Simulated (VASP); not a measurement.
These are PBEsol GGA, VASP's PBE PAW potentials (set 64) (plane waves; VASP) values and carry that method's errors.

VASP input:

File KPOINTS:
```
Automatic
0
G
 4 4 5
0 0 0
```

INCAR:
```
ALGO=Normal
SIGMA=0.272
PREC=Accurate
LORBIT=11   # lm-projected
LREAL=.FALSE.
LASPH=.TRUE.
ISMEAR=0
LMAXMIX=4
GGA=PS
ISIF=2   # forces and stress, cell fixed
ISPIN=2
ENCUT=400   # plane-wave cut-off (eV)
SYSTEM=CrO2
LCHARG=.FALSE.
LWAVE=.FALSE.
NELM=100   # most electronic steps
EDIFF=1E-6
```

**POSCAR**
```
CrO2
1
    4.4480500000     0.0000000000     0.0000000000
    0.0000000000     4.5292400000     0.0000000000
    0.0000000000     0.0000000000     2.9859600000
Cr O
2 4
Direct
  0.5000000000   0.5000000000   0.5000000000
  0.0000000000   0.0000000000   0.0000000000
  0.7929700000   0.1898200000   0.5000000000
  0.2070300000   0.8101800000   0.5000000000
  0.2929700000   0.3101800000   0.0000000000
  0.7070300000   0.6898200000   0.0000000000
```

POTCAR, in this order: Cr_pv O (PBE.64 set). Program: vasp_std. The INCAR's line for the spin-polarised start is left out here.

What VASP printed:

**OSZICAR**
```
       N       E                     dE             d eps       ncg     rms          rms(c)
DAV:   1     0.520349904362E+03    0.52035E+03   -0.23278E+04  3380   0.143E+03
DAV:   2    -0.169375481945E+02   -0.53729E+03   -0.50451E+03  3774   0.457E+02
DAV:   3    -0.670535790213E+02   -0.50116E+02   -0.49235E+02  3701   0.147E+02
DAV:   4    -0.681993715402E+02   -0.11458E+01   -0.11172E+01  4119   0.220E+01
DAV:   5    -0.682276618089E+02   -0.28290E-01   -0.28286E-01  4060   0.331E+00    0.392E+01
DAV:   6    -0.620846711417E+02    0.61430E+01   -0.12990E+02  3871   0.950E+01    0.426E+01
DAV:   7    -0.557464570568E+02    0.63382E+01   -0.87044E+01  3964   0.100E+02    0.181E+01
DAV:   8    -0.535962679002E+02    0.21502E+01   -0.70490E+00  3599   0.219E+01    0.840E+00
DAV:   9    -0.528328082658E+02    0.76346E+00   -0.21043E+00  4262   0.133E+01    0.257E+00
DAV:  10    -0.528602611724E+02   -0.27453E-01   -0.19825E-01  3698   0.328E+00    0.146E+00
DAV:  11    -0.528597331731E+02    0.52800E-03   -0.50490E-02  4072   0.225E+00    0.792E-01
DAV:  12    -0.528563445174E+02    0.33887E-02   -0.10160E-02  4699   0.802E-01    0.400E-01
DAV:  13    -0.528558639481E+02    0.48057E-03   -0.13067E-03  4116   0.390E-01    0.181E-01
DAV:  14    -0.528558353617E+02    0.28586E-04   -0.11268E-03  3943   0.342E-01    0.754E-02
DAV:  15    -0.528558376900E+02   -0.23283E-05   -0.10765E-04  4257   0.873E-02    0.355E-02
DAV:  16    -0.528558314530E+02    0.62370E-05   -0.17107E-05  4412   0.286E-02    0.179E-02
DAV:  17    -0.528558299585E+02    0.14945E-05   -0.59847E-06  3520   0.259E-02    0.360E-03
DAV:  18    -0.528558301072E+02   -0.14874E-06   -0.85394E-07  1907   0.634E-03
   1 F= -.52855830E+02 E0= -.52821346E+02  d E =-.689685E-01  mag=     4.0001
```

File OUTCAR:
```
------------------------ aborting loop because EDIFF is reached ----------------------------------------
  FORCE on cell =-STRESS in cart. coord.  units (eV):
  Direction    XX          YY          ZZ          XY          YZ          ZX
  --------------------------------------------------------------------------------------
  Total       -8.5505591     -8.6471599    -10.7568154      0.0000000      0.0000000      0.0000000
  in kB     -227.7330769   -230.3059138   -286.4938601      0.0000000      0.0000000      0.0000000
  external PRESSURE =    -248.1776170 kB  Pullay stress =       0.0000000 kB
  volume of cell :       60.16
      direct lattice vectors                 reciprocal lattice vectors
     4.448050000  0.000000000  0.000000000     0.224817617  0.000000000  0.000000000
     0.000000000  4.529240000  0.000000000     0.000000000  0.220787594  0.000000000
     0.000000000  0.000000000  2.985960000     0.000000000  0.000000000  0.334900668
 POSITION                                       TOTAL-FORCE (eV/Angst)
 -----------------------------------------------------------------------------------
      2.22403      2.26462      1.49298         0.000000      0.000000      0.000000
      0.00000      0.00000      0.00000         0.000000      0.000000      0.000000
      3.52717      0.85974      1.49298         0.316562     -0.183291     -0.000000
      0.92088      3.66950      1.49298        -0.316562      0.183291      0.000000
      1.30315      1.40488      0.00000         0.316562      0.183291     -0.000000
      3.14490      3.12436      0.00000        -0.316562     -0.183291      0.000000
 -----------------------------------------------------------------------------------
    total drift:                                0.000000      0.000000      0.000000
  FREE ENERGIE OF THE ION-ELECTRON SYSTEM (eV)
  ---------------------------------------------------
  free  energy   TOTEN  =       -52.8558301072 eV

  energy  without entropy=      -52.7868616023  energy(sigma->0) =      -52.82134585

 total charge

# of ion       s       p       d       tot
------------------------------------------
    1        0.339   6.420   3.965  10.725
    2        0.339   6.420   3.965  10.725
    3        1.590   3.425   0.000   5.015
    4        1.590   3.425   0.000   5.015
    5        1.590   3.425   0.000   5.015
    6        1.590   3.425   0.000   5.015
--------------------------------------------------
tot          7.038  26.541   7.931  41.510

 magnetization (x)

# of ion       s       p       d       tot
------------------------------------------
    1        0.021   0.029   2.079   2.130
    2        0.021   0.029   2.079   2.130
    3       -0.003  -0.091   0.000  -0.095
    4       -0.003  -0.091   0.000  -0.095
    5       -0.003  -0.091   0.000  -0.095
    6       -0.003  -0.091   0.000  -0.095
--------------------------------------------------
tot          0.030  -0.308   4.159   3.881
```
(Selected blocks of OUTCAR.)

At this cut-off the stress carries a Pulay error, which pulls relaxed volumes low. The run has a spin-polarised start. Other spin orders were not tried in this run.

The structure comes from a computed database's CrO2 entry (Pnnm); how it stands against other phases isn't given here. The cell was not relaxed at this level. The k-mesh is coarse (spacing up to 0.42 per Å, 2π included), so the numbers may not be converged in it.
